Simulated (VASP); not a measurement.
**ZrWC$_{2}$ (space group R-3m): computed properties**

Level of theory: PBEsol GGA, VASP's PBE PAW potentials (set 64) (plane waves; VASP).

* **space group**: R-3m (166)
* **cell**: a = 3.1690 Å, b = 3.1690 Å, c = 15.5768 Å, α = 90.00°, β = 90.00°, γ = 120.00°
* **volume per atom**: 11.29 Å³/atom
* **band gap (over mesh and band path)**: none (metal, semimetal or under 0.01 eV)
* **density**: 11.00 g/cm³

WZrC$_{2}$ has the trigonal space group R-3m, hexagonal axes (No. 166), Pearson symbol hR4. Cell: a = 3.169 Å, b = 3.169 Å, c = 15.577 Å, α = 90.00°, β = 90.00°, γ = 120.00°. Zr on 3a is surrounded by 6 C at 2.297 Å and 6 Zr at 3.169 Å and 6 W at 3.176 Å. W on 3b has 6 C at 2.192 Å and 6 W at 3.169 Å and 6 Zr at 3.176 Å. C on 6c is coordinated by 3 W at 2.192 Å and 3 Zr at 2.297 Å (octahedral). (Neighbours: up to the widest gap in distance over summed covalent radii, below 1.35, at either atom; far metal-metal contacts left out.)
(The calculation used a cell of 4 atoms; values per cell refer to that cell.)

Unless said otherwise, spin-orbit coupling is left out, though it shifts the bands of the heavy elements here.

The structure comes from a computed database's ZrWC2 entry (R-3m); how it stands against other phases isn't given here. It was relaxed first. Symmetry was kept, so distortions that lower it aren't found.
